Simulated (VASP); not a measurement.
# GaF (F-43m) in VASP: notebook

One crystal, GaF, is run at these levels: RPBE+D3(BJ), RPBE+D4, revPBE+D3, revPBE+D3(BJ); tasks: relaxation of cell and atoms.

Everything below comes from runs of VASP 6.6.1. Logs are shortened: lines on timing, memory, paths and dates and some standing lists are left out, and cuts for length are marked.

### Step 1. Starting point

It takes space group F-43m (No. 216, cubic). Conventional cell: a = 5.154 Å, b = 5.154 Å, c = 5.154 Å, α = 90.00°, β = 90.00°, γ = 90.00°. Ga (site symmetry -43m) has 4 F at 2.23 Å as nearest neighbours. F (site symmetry -43m) is surrounded by 4 Ga at 2.23 Å.

The cell was built by a generator and needn't be a form met in nature.

### Step 2. Relaxation of cell and atoms, RPBE+D3(BJ)

File INCAR:

```
  PREC = Accurate
  ENCUT = 600
  EDIFF = 1E-6
  ISMEAR = -1
  SIGMA = 0.05
  LREAL = False
  LASPH = True
  NELM = 80
  ALGO = Fast
  ISIF = 3
  LWAVE = False
  LCHARG = False
  GGA = RP
  IVDW = 12
  IBRION = 2
  NSW = 40
  EDIFFG = -0.02
```

File KPOINTS:

```
regular mesh
0
Gamma
  9 9 9
```

File POSCAR:

```
GaF
1.0
    0.0000000000      2.5769602800      2.5769602800
    2.5769602800      0.0000000000      2.5769602800
    2.5769602800      2.5769602800      0.0000000000
Ga F
1 1
Direct
    0.2500000000      0.2500000000      0.2500000000
    0.0000000000      0.0000000000      0.0000000000
```

Potentials or basis: VASP PAW PBE potentials, release 64 (Ga_d, F).

Command:

```
cat potpaw_PBE.64/Ga_d/POTCAR potpaw_PBE.64/F/POTCAR > POTCAR
mpirun -np 1 vasp_std > vasp.out
```

OUTCAR:

```text
PREC = Accurate
   ENCUT = 600
   EDIFF = 1E-6
   ISMEAR = -1
   LREAL = False
   LASPH = True
   NELM = 80
   ISIF = 3
   GGA = RP
   IVDW = 12
   IBRION = 2
   NSW = 40
   EDIFFG = -0.02
 IVDW          = 12

 ion  position               nearest neighbor table
   1  0.250  0.250  0.250-   2 2.23   2 2.23   2 2.23   2 2.23
   2  0.000  0.000  0.000-   1 2.23   1 2.23   1 2.23   1 2.23

  LATTYP: Found a face centered cubic cell.
 ALAT       =     5.1539205600

  Lattice vectors:

 A1 = (   0.0000000000,   2.5769602800,   2.5769602800)
 A2 = (   2.5769602800,   0.0000000000,   2.5769602800)
 A3 = (   2.5769602800,   2.5769602800,   0.0000000000)

Analysis of symmetry for initial positions (statically):
=====================================================================
 Subroutine PRICEL returns:
 Original cell was already a primitive cell.

 Routine SETGRP: Setting up the symmetry group for a
 face centered cubic supercell.

 Subroutine GETGRP returns: Found 24 space group operations
 (whereof 24 operations were pure point group operations)
 out of a pool of 48 trial point group operations.

The static configuration has the point symmetry T_d .

Analysis of symmetry for dynamics (positions and initial velocities):
=====================================================================
 Subroutine PRICEL returns:
 Original cell was already a primitive cell.

 Routine SETGRP: Setting up the symmetry group for a
 face centered cubic supercell.

 Subroutine GETGRP returns: Found 24 space group operations
 (whereof 24 operations were pure point group operations)
 out of a pool of 48 trial point group operations.

The dynamic configuration has the point symmetry T_d .

 Subroutine INISYM returns: Found 24 space group operations
 (whereof 24 operations are pure point group operations),
 and found     1 'primitive' translations

----------------------------------------------------------------------------------------

                                     Primitive cell

  volume of cell :      34.2258

  direct lattice vectors                    reciprocal lattice vectors
     0.000000000  2.576960280  2.576960280    -0.194027050  0.194027050  0.194027050
     2.576960280  0.000000000  2.576960280     0.194027050 -0.194027050  0.194027050
     2.576960280  2.576960280  0.000000000     0.194027050  0.194027050 -0.194027050

  length of vectors
     3.644372178  3.644372178  3.644372178     0.336064708  0.336064708  0.336064708

  position of ions in fractional coordinates (direct lattice)
     0.250000000  0.250000000  0.250000000
     0.000000000  0.000000000  0.000000000

  ion indices of the primitive-cell ions
   primitive index   ion index
                 1           1
                 2           2

----------------------------------------------------------------------------------------

 KPOINTS: regular mesh

Automatic generation of k-mesh.
 Grid dimensions read from file:
 generate k-points for:    9    9    9

 Generating k-lattice:

  Cartesian coordinates                     Fractional coordinates (reciprocal lattice)
    -0.021558561  0.021558561  0.021558561     0.111111111  0.000000000  0.000000000
     0.021558561 -0.021558561  0.021558561     0.000000000  0.111111111  0.000000000
     0.021558561  0.021558561 -0.021558561     0.000000000  0.000000000  0.111111111

  Length of vectors
     0.037340523  0.037340523  0.037340523

  Shift w.r.t. Gamma in fractional coordinates (k-lattice)
     0.000000000  0.000000000  0.000000000

 Subroutine IBZKPT returns following result:
 ===========================================

 Found     35 irreducible k-points:

 Following reciprocal coordinates:
            Coordinates               Weight
  0.000000  0.000000  0.000000      1.000000
  0.111111  0.000000  0.000000      8.000000
  0.222222  0.000000  0.000000      8.000000
  0.333333  0.000000  0.000000      8.000000
  0.444444  0.000000  0.000000      8.000000
  0.111111  0.111111  0.000000      6.000000
[... 16 lines left out ...]
 -0.333333  0.333333  0.000000     12.000000
  0.444444  0.444444  0.000000      6.000000
 [... further k-points ...]
   k-points           NKPTS =     35   k-points in BZ     NKDIM =     35   number of bands    NBANDS=     14
   number of dos      NEDOS =    301   number of ions     NIONS =      2
   total plane-waves  NPLWV =  27000
   dimension x,y,z NGX =    30 NGY =   30 NGZ =   30
   dimension x,y,z NGXF=    60 NGYF=   60 NGZF=   60
   ions per type =               1   1
   NGX,Y,Z   is equivalent  to a cutoff of  13.69, 13.69, 13.69 a.u.
   NGXF,Y,Z  is equivalent  to a cutoff of  27.37, 27.37, 27.37 a.u.
 SYSTEM =  unknown system
   PREC   = accura    normal or accurate (medium, high low for compatibility)
   ISTART =      0    job   : 0-new  1-cont  2-samecut
   ICHARG =      2    charge: 1-file 2-atom 10-const
   ISPIN  =      1    spin polarized calculation?
   LNONCOLLINEAR =      F non collinear calculations
   LSORBIT =      F    spin-orbit coupling
   LASPH  =      T    aspherical Exc in radial PAW
   ENCUT  =  600.0 eV  44.10 Ry    6.64 a.u.   7.28  7.28  7.28*2*pi/ulx,y,z
   NELM   =     80;   NELMIN=  2; NELMDL= -5     # of ELM steps
   EDIFF  = 0.1E-05   stopping-criterion for ELM
   LREAL  =      F    real-space projection
   EDIFFG = -.2E-01   stopping-criterion for IOM
   NSW    =     40    number of steps for IOM
   IBRION =      2    ionic relax: 0-MD 1-quasi-New 2-CG
   NFREE  =      1    steps in history (QN), initial steepest desc. (CG)
   ISIF   =      3    stress and relaxation
   ISYM   =      2    0-nonsym 1-usesym 2-fastsym
   POTIM  = 0.5000    time-step for ionic-motion
   TEBEG  =    0.0;   TEEND  =   0.0 temperature during run
   PSTRESS=    0.0 pullay stress
   NELECT =      20.0000    total number of electrons
   NUPDOWN=      -1.0000    fix difference up-down
   EMIN   =  10.00;   EMAX   =-10.00  energy-range for DOS
   EFERMI =   0.00;   METHOD = LEGACY
   ISMEAR =    -1;   SIGMA  =   0.05  broadening in eV -4-tet -1-fermi 0-gaus
   EFERMI_NEDOS =   21; number of points for ismear=-14 and -15
   IALGO  =     68    algorithm
   IMIX   =      4    mixing-type and parameters
     AMIX     =   0.40;   BMIX     =  1.00
     AMIX_MAG =   1.60;   BMIX_MAG =  1.00
  volume/ion in A,a.u.               =      17.11       115.48
  Fermi-wavevector in a.u.,A,eV,Ry     =   1.368675  2.586421 25.487415  1.873272
  Thomas-Fermi vector in A             =   2.494618
   LORBIT       =      0    0 simple, 1 ext, 2 COOP (PROOUT), +10 PAW based schemes
   GGA     = RP    functional components
   LHFCALC =     F    Hartree Fock is set to
   AEXX    =    0.0000 exact exchange contribution
   IVDW    =    12    specifies the selected vdW correction
   LEPSILON=     F    determine dielectric tensor
   LRPA    =     F    only Hartree local field effects (RPA)
 conjugate gradient relaxation of ions
 non-spin polarized calculation
 RMM-DIIS sequential band-by-band and
  energy-cutoff  :      600.00
  volume of cell :       34.23
 maximum number of plane-waves:      1158
 NGX is ok and might be reduce to    30
   NGX = 15   NGY = 15   NGZ = 15

--------------------------------------- Ionic step        1  -------------------------------------------

 number of electron      19.9999992 magnetization

 Free energy of the ion-electron system (eV)
  ---------------------------------------------------
  ext. energy  EPLUGINS =         0.00000000
  ---------------------------------------------------
  free energy    TOTEN  =        -6.46206876 eV

  energy without entropy =       -6.46206696  energy(sigma->0) =       -6.46206786

------------------------ aborting loop because EDIFF is reached ----------------------------------------

 Edisp (eV)   -1.07236

 E8    (eV) :    -0.6440
[... 71 lines left out ...]
--------------------------------------- Ionic step        3  -------------------------------------------

 number of electron      20.0000007 magnetization

 E-fermi :  -0.7094     XC(G=0):  -6.4849

 val. band max:       -1.8304486067   @ k =  -0.4444   0.4444   0.0000
 cond. band min:       1.4378199438   @ k =   0.4444   0.4444   0.0000
 fundamental gap:      3.2682685505
 Fermi energy:        -0.7093823452

 k-point     1 :       0.0000    0.0000    0.0000
  band No.  band energies     occupation
      1     -22.0589      2.00000
      2     -14.9901      2.00000
      3     -14.9900      2.00000
      4     -14.9900      2.00000
      5     -14.9878      2.00000
      6     -14.9878      2.00000
      7      -4.9335      2.00000
      8      -3.5162      2.00000
      9      -3.5161      2.00000
     10      -3.5161      2.00000
     11       4.3822      0.00000
     12       4.3822      0.00000
     13       4.3823      0.00000
     14       7.3648      0.00000
[... 377 lines left out ...]
      1     -22.0394      2.00000
      2     -14.9918      2.00000
      3     -14.9847      2.00000
      4     -14.9807      2.00000
      5     -14.9807      2.00000
      6     -14.9789      2.00000
      7      -5.3338      2.00000
      8      -3.7709      2.00000
      9      -3.7709      2.00000
     10      -1.8893      2.00000
     11       1.4378      0.00000
     12       4.0464      0.00000
     13       4.0464      0.00000
     14       6.5770      0.00000

 [... further k-points ...]

------------------------ aborting loop because EDIFF is reached ----------------------------------------

 Edisp (eV)   -0.91705

 E8    (eV) :    -0.5041
[... 111 lines left out ...]
--------------------------------------- Ionic step        6  -------------------------------------------

 number of electron      19.9999992 magnetization

 Free energy of the ion-electron system (eV)
  ---------------------------------------------------
  ext. energy  EPLUGINS =         0.00000000
  ---------------------------------------------------
  free energy    TOTEN  =        -7.06374873 eV

  energy without entropy =       -7.06374873  energy(sigma->0) =       -7.06374873

 E-fermi :   0.7857     XC(G=0):  -7.3749

 val. band max:       -0.2940117878   @ k =  -0.4444   0.4444   0.0000
 cond. band min:       2.4068771955   @ k =   0.4444   0.4444   0.0000
 fundamental gap:      2.7008889833
 Fermi energy:         0.7856608303

 k-point     1 :       0.0000    0.0000    0.0000
  band No.  band energies     occupation
      1     -21.8324      2.00000
      2     -13.6742      2.00000
      3     -13.6742      2.00000
      4     -13.6742      2.00000
      5     -13.6595      2.00000
      6     -13.6595      2.00000
      7      -3.9698      2.00000
      8      -3.1925      2.00000
      9      -3.1924      2.00000
     10      -3.1924      2.00000
     11       6.2190      0.00000
     12       6.2190      0.00000
     13       6.2190      0.00000
     14       9.7517      0.00000
[... 377 lines left out ...]
      1     -21.7881      2.00000
      2     -13.6699      2.00000
      3     -13.6526      2.00000
      4     -13.6515      2.00000
      5     -13.6515      2.00000
      6     -13.6456      2.00000
      7      -4.9644      2.00000
      8      -3.5501      2.00000
      9      -3.5501      2.00000
     10      -0.3985      2.00000
     11       2.4069      0.00000
     12       5.8365      0.00000
     13       5.8365      0.00000
     14       7.8281      0.00000

 [... further k-points ...]

------------------------ aborting loop because EDIFF is reached ----------------------------------------

 Edisp (eV)   -1.15453

 E8    (eV) :    -0.6643
[... 25 lines left out ...]
  FREE ENERGIE OF THE ION-ELECTRON SYSTEM (eV)
  ---------------------------------------------------
  free  energy   TOTEN  =        -8.2182743335 eV

  energy  without entropy=       -8.2182743334  energy(sigma->0) =       -8.21827433

 reached required accuracy - stopping structural energy minimisation
```

It took 2.4 min on 1 thread of AMD EPYC 7R13 (Zen 3), shared host; peak memory 0.16 GiB.

Results:

| Property | Result |
| --- | --- |
| Free energy | -8.2183 eV |
| Relaxed volume | 24.27 Å³/atom |
| Relaxed cell | a = 4.094 Å, b = 4.094 Å, c = 4.094 Å, α = 60.00°, β = 60.00°, γ = 60.00° |
| Space group after relaxing (to 0.05 Å) | F-43m (No. 216) |
| Energy gained by relaxing | 341.9 meV/atom |
| Ionic steps | 6 |
| Pressure after relaxing | -0.1 GPa |
| Band gap on the k mesh | 2.70 eV, indirect (least direct gap 2.73 eV) |
| Dispersion energy per atom | -0.577 eV |

Step by step:
```
step  energy change (eV)  largest force (eV/Å)  pressure (GPa)  volume (Å³)
   1              0.0000                0.0000           10.00        34.23
   2             -0.3797                0.0000           16.83        39.79
   3             -0.2584                0.0000           -7.55        60.05
   4             -0.6229                0.0000           -5.72        51.21
   5             -0.5518                0.0000            8.26        45.26
   6             -0.6838                0.0000           -0.08        48.54
```

Final structure:
```
CELL_PARAMETERS angstrom
0.00000 2.89521 2.89521
2.89521 0.00000 2.89521
2.89521 2.89521 0.00000
ATOMIC_POSITIONS crystal
Ga 0.25000 0.25000 0.25000
F 0.00000 0.00000 0.00000
```

Caveat: the volume moved by over 15 % at a fixed basis, so the end points are rough; the PAW data sets were made with another functional, which shifts forces and pressure a little; an odd mesh through Γ misses points on the zone boundary, where band edges often lie. A hybrid or GW would open this gap; RPBE tends to underestimate it.

### Step 3. Relaxation of cell and atoms, RPBE+D4

File INCAR:

```
SYSTEM = GaF
PREC = Accurate
ENCUT = 600
EDIFF = 1E-6
ISMEAR = -1
SIGMA = 0.05
LREAL = .FALSE.
LASPH = .TRUE.
NELM = 100
ALGO = Normal
ISIF = 3
LWAVE = .FALSE.
LCHARG = .FALSE.
GGA = RP
IVDW = 13
IBRION = 2
NSW = 40
EDIFFG = -0.02
```

File KPOINTS:

```
Automatic mesh
0
G
  9 9 9
  0 0 0
```

POSCAR is that of step 2.

Potentials or basis: VASP PAW PBE potentials, release 64 (Ga_d, F).

Command:

```
cat potpaw_PBE.64/Ga_d/POTCAR potpaw_PBE.64/F/POTCAR > POTCAR
mpirun -np 1 vasp_std > vasp.out
```

OUTCAR:

```text
SYSTEM = GaF
   PREC = Accurate
   ENCUT = 600
   EDIFF = 1E-6
   ISMEAR = -1
   LREAL = .FALSE.
   LASPH = .TRUE.
   NELM = 100
   ISIF = 3
   GGA = RP
   IVDW = 13
   IBRION = 2
   NSW = 40
   EDIFFG = -0.02

 ion  position               nearest neighbor table
   1  0.250  0.250  0.250-   2 2.23   2 2.23   2 2.23   2 2.23
   2  0.000  0.000  0.000-   1 2.23   1 2.23   1 2.23   1 2.23

  LATTYP: Found a face centered cubic cell.
 ALAT       =     5.1539205600

  Lattice vectors:

 A1 = (   0.0000000000,   2.5769602800,   2.5769602800)
 A2 = (   2.5769602800,   0.0000000000,   2.5769602800)
 A3 = (   2.5769602800,   2.5769602800,   0.0000000000)

Analysis of symmetry for initial positions (statically):
=====================================================================
 Subroutine PRICEL returns:
 Original cell was already a primitive cell.

 Routine SETGRP: Setting up the symmetry group for a
 face centered cubic supercell.

 Subroutine GETGRP returns: Found 24 space group operations
 (whereof 24 operations were pure point group operations)
 out of a pool of 48 trial point group operations.

The static configuration has the point symmetry T_d .

Analysis of symmetry for dynamics (positions and initial velocities):
=====================================================================
 Subroutine PRICEL returns:
 Original cell was already a primitive cell.

 Routine SETGRP: Setting up the symmetry group for a
 face centered cubic supercell.

[... 233 lines left out ...]

 number of electron      20.0000037 magnetization

 E-fermi :  -1.6956     XC(G=0):  -5.8235

 val. band max:       -2.7987609991   @ k =  -0.3333   0.4444   0.1111
 cond. band min:       0.6529053361   @ k =   0.4444   0.4444   0.0000
 fundamental gap:      3.4516663351
 Fermi energy:        -1.6956212749

 k-point     1 :       0.0000    0.0000    0.0000
  band No.  band energies     occupation
      1     -22.2232      2.00000
      2     -16.0660      2.00000
      3     -16.0660      2.00000
      4     -16.0642      2.00000
      5     -16.0642      2.00000
      6     -16.0642      2.00000
      7      -5.7325      2.00000
      8      -3.7169      2.00000
      9      -3.7168      2.00000
     10      -3.7168      2.00000
     11       2.9628      0.00000
     12       2.9628      0.00000
     13       2.9629      0.00000
     14       5.5027      0.00000
[... 590 lines left out ...]
--------------------------------------- Ionic step        8  -------------------------------------------

 number of electron      20.0000012 magnetization

 Free energy of the ion-electron system (eV)
  ---------------------------------------------------
  ext. energy  EPLUGINS =         0.00000000
  ---------------------------------------------------
  free energy    TOTEN  =        -7.03600465 eV

  energy without entropy =       -7.03600465  energy(sigma->0) =       -7.03600465

 E-fermi :   1.4855     XC(G=0):  -7.7262

 val. band max:        0.3589237365   @ k =  -0.4444   0.4444   0.0000
 cond. band min:       2.7825927798   @ k =   0.4444   0.4444   0.0000
 fundamental gap:      2.4236690433
 Fermi energy:         1.4854797716

 k-point     1 :       0.0000    0.0000    0.0000
  band No.  band energies     occupation
      1     -21.7381      2.00000
      2     -13.1809      2.00000
      3     -13.1809      2.00000
      4     -13.1809      2.00000
      5     -13.1580      2.00000
      6     -13.1580      2.00000
      7      -3.6032      2.00000
      8      -3.0468      2.00000
      9      -3.0468      2.00000
     10      -3.0468      2.00000
     11       6.9415      0.00000
     12       6.9415      0.00000
     13       6.9415      0.00000
     14      10.6863      0.00000
[... 424 lines left out ...]
  FREE ENERGIE OF THE ION-ELECTRON SYSTEM (eV)
  ---------------------------------------------------
  free  energy   TOTEN  =        -7.9734676487 eV

  energy  without entropy=       -7.9734676487  energy(sigma->0) =       -7.97346765

 reached required accuracy - stopping structural energy minimisation
```

It took 2.3 min on 1 thread of AMD EPYC 7R13 (Zen 3), shared host; peak memory 0.15 GiB.

What came out:

* Free energy: -7.9735 eV
* Relaxed volume: 22.52 Å³/atom
* Relaxed cell: a = 3.994 Å, b = 3.994 Å, c = 3.994 Å, α = 60.00°, β = 60.00°, γ = 60.00°
* Space group after relaxing (to 0.05 Å): F-43m (No. 216)
* Energy gained by relaxing: 340.8 meV/atom
* Ionic steps: 8
* Pressure after relaxing: -0.1 GPa
* Band gap on the k mesh: 2.42 eV, indirect (least direct gap 2.44 eV)
* Dispersion energy per atom: -0.469 eV

Step by step:
| step | energy change (eV) | largest force (eV/Å) | pressure (GPa) | volume (Å³) |
| --- | --- | --- | --- | --- |
| 1 | 0.0000 | 0.0000 | 13.89 | 34.23 |
| 2 | -0.6286 | 0.0000 | 8.57 | 42.12 |
| 3 | 0.3758 | 0.0000 | -11.05 | 72.85 |
| 4 | -0.6386 | 0.0000 | -1.26 | 50.45 |
| 5 | -0.6497 | 0.0000 | -1.53 | 49.14 |
| 6 | -0.6802 | 0.0000 | -0.63 | 45.54 |
| 7 | -0.6766 | 0.0000 | 1.67 | 43.80 |
| 8 | -0.6815 | 0.0000 | -0.13 | 45.04 |

Final structure:
```
CELL_PARAMETERS angstrom
0.00000 2.82400 2.82400
2.82400 0.00000 2.82400
2.82400 2.82400 0.00000
ATOMIC_POSITIONS crystal
Ga 0.25000 0.25000 0.25000
F 0.00000 0.00000 0.00000
```

Caveat: the volume moved by over 15 % at a fixed basis, so the end points are rough; the PAW data sets were made with another functional, which shifts forces and pressure a little; an odd mesh through Γ misses points on the zone boundary, where band edges often lie.

(Part 1 of 2 ends here.)
